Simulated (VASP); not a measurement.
# Si (a cell with a defect): single point with PBE

Si (a cell with a defect):

```
Si
1.0
     0.00000    5.43000    5.43000
     5.43000    0.00000    5.43000
     5.43000    5.43000    0.00000
Si
17
Direct
  0.00211 0.00200 0.00335
  0.12441 0.12431 0.12732
  0.00151 0.00144 0.49605
  0.12799 0.12792 0.62316
  0.00223 0.49292 0.00327
  0.12840 0.62160 0.12898
  0.99896 0.50016 0.50121
  0.12803 0.62141 0.62304
  0.49303 0.00214 0.00324
  0.62174 0.12828 0.12894
  0.50024 0.99891 0.50119
  0.62149 0.12797 0.62300
  0.50056 0.50045 0.99912
  0.62184 0.62173 0.12879
  0.50020 0.50011 0.50110
  0.62505 0.62501 0.62525
  0.87435 0.87424 0.87758
```

```
Program             : VASP 6.6.1
Task                : single point
Functional          : PBE
Potentials or basis : VASP PAW PBE potentials, release 64 (Si)
Cutoff              : 520 eV
k mesh              : 2 × 2 × 2
Occupations         : gaussian, width 0.05 eV
Spin                : no spin polarisation
```

- Pressure: 5.3 GPa
- Largest force: 0.033 eV/Å
- Band gap on the k mesh: zero (band 34 reaches 6.93 eV, above the bottom of band 35 at 6.68 eV)

Forces on the atoms (eV/Å):
```
Si   0.001  0.002  0.000
Si   0.003  0.004  0.000
Si  -0.012 -0.012  0.014
Si   0.000  0.000 -0.023
Si   0.003  0.004  0.004
Si   0.000 -0.031 -0.007
Si   0.014 -0.019 -0.021
Si   0.030  0.003 -0.002
Si   0.003  0.003  0.004
Si  -0.028 -0.001 -0.008
Si  -0.020  0.013 -0.021
Si   0.003  0.031 -0.002
Si  -0.014 -0.014  0.017
Si   0.003  0.002  0.017
Si   0.017  0.015  0.025
Si   0.002  0.003 -0.001
Si  -0.004 -0.004  0.003
```

Levels at points of the mesh, in eV from the Fermi level:
| k point | band 30 | band 31 | band 32 | band 33 | band 34 | band 35 | band 36 | band 37 | band 38 | band 39 |
| --- | --- | --- | --- | --- | --- | --- | --- | --- | --- | --- |
| (0.00, 0.00, 0.00) | -1.75 | -0.82 | -0.82 | -0.82 | -0.24 | -0.23 | -0.23 | 0.09 | 0.09 | 0.41 |
| (0.50, 0.00, 0.00) | -1.58 | -1.57 | -1.43 | -1.43 | -0.35 | 0.54 | 0.55 | 0.90 | 0.90 | 1.29 |
| (0.00, 0.50, 0.00) | -1.58 | -1.57 | -1.43 | -1.43 | -0.35 | 0.54 | 0.55 | 0.90 | 0.90 | 1.29 |
| (0.00, 0.00, 0.50) | -1.58 | -1.58 | -1.43 | -1.43 | -0.35 | 0.54 | 0.54 | 0.90 | 0.90 | 1.29 |
| (0.50, 0.50, 0.50) | -1.58 | -1.57 | -1.43 | -1.43 | -0.35 | 0.53 | 0.55 | 0.90 | 0.90 | 1.29 |
| (0.50, 0.50, 0.00) | -2.02 | -2.02 | -1.89 | -0.99 | 0.02 | 0.72 | 1.02 | 1.03 | 1.15 | 1.90 |
| (0.00, 0.50, 0.50) | -2.03 | -2.02 | -1.89 | -0.99 | 0.02 | 0.72 | 1.02 | 1.03 | 1.14 | 1.90 |
| (0.50, 0.00, 0.50) | -2.03 | -2.02 | -1.89 | -0.99 | 0.02 | 0.72 | 1.02 | 1.03 | 1.14 | 1.90 |

Run time: 4.6 min on 1 thread of Intel Xeon 6975P-C, on a shared host, peak memory 0.48 GiB.

Caveat: the k points lie up to 0.50 Å⁻¹ apart.
